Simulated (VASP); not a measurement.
**BeSnP2 (II-IV-V2 ordering on zincblende lattice): one PBE single-point calculation in two programs**

```
CELL_PARAMETERS angstrom
1.91885 1.10785 6.30084
-1.91885 1.10785 6.30084
0.00000 -2.21570 6.30084
ATOMIC_POSITIONS crystal
Be 0.00690 0.00690 0.00690
Sn 0.49238 0.49238 0.49238
P 0.36227 0.36227 0.36227
P 0.88845 0.88845 0.88845
```

The two codes use different PAW datasets and cutoffs. VASP's cell holds 26 valence electrons and the unnamed code's 26. The unnamed code's stress includes a Pulay correction; VASP's doesn't.

Cutoffs: 520 eV in VASP, 420 eV in the unnamed code. k meshes: 8×8×8 and 8×8×8.

```tsv
	VASP	unnamed code
gap between bands v and c	0.52 eV	0.52 eV
least direct gap	0.84 eV	0.84 eV
pressure	1.1 GPa	1.2 GPa
largest force	0.28 eV/Å	0.29 eV/Å
```

Band v is the last that the valence electrons fill when counted band by band, and c is the next. Levels in eV from the top of v, the unnamed code:

```
point    v−1      v     c   c+1
    Γ   0.00   0.00  0.84  2.90
    T  -0.51  -0.51  1.76  3.42
  H_2  -2.45  -2.16  1.59  2.30
  H_0  -2.45  -2.16  1.59  2.30
    L  -2.72  -1.71  1.74  3.10
  S_0  -2.72  -2.09  1.51  3.08
  S_2  -2.72  -2.09  1.51  3.08
    F  -1.41  -1.03  0.52  0.82
```

VASP:

```json
{"point": "Γ", "v−1": "0.00", "v": "0.00", "c": "0.84", "c+1": "2.91"}
{"point": "T", "v−1": "-0.51", "v": "-0.51", "c": "1.76", "c+1": "3.42"}
{"point": "H_2", "v−1": "-2.45", "v": "-2.16", "c": "1.60", "c+1": "2.30"}
{"point": "H_0", "v−1": "-2.45", "v": "-2.16", "c": "1.60", "c+1": "2.30"}
{"point": "L", "v−1": "-2.72", "v": "-1.71", "c": "1.75", "c+1": "3.10"}
{"point": "S_0", "v−1": "-2.72", "v": "-2.10", "c": "1.51", "c+1": "3.08"}
{"point": "S_2", "v−1": "-2.72", "v": "-2.10", "c": "1.51", "c+1": "3.08"}
{"point": "F", "v−1": "-1.41", "v": "-1.03", "c": "0.52", "c+1": "0.82"}
```

Forces (eV/Å), VASP:

```json
{"atom": "Be", "Fx": "0.000", "Fy": "0.000", "Fz": "0.025"}
{"atom": "Sn", "Fx": "0.000", "Fy": "0.000", "Fz": "-0.059"}
{"atom": "P", "Fx": "0.000", "Fy": "0.000", "Fz": "-0.243"}
{"atom": "P", "Fx": "0.000", "Fy": "0.000", "Fz": "0.276"}
```

unnamed code:

| atom | Fx | Fy | Fz |
| --- | --- | --- | --- |
| Be | 0.000 | 0.000 | 0.018 |
| Sn | 0.000 | 0.000 | -0.052 |
| P | 0.000 | 0.000 | -0.259 |
| P | 0.000 | 0.000 | 0.293 |

Time and hardware: a run of the PBE single point behind this (4 atoms in its input) took 5.2 min of wall time on one MPI rank of Intel Xeon Platinum 8488C. Command: `mpirun -np 1 vasp_std`. The host was shared with other jobs, which can slow a run.
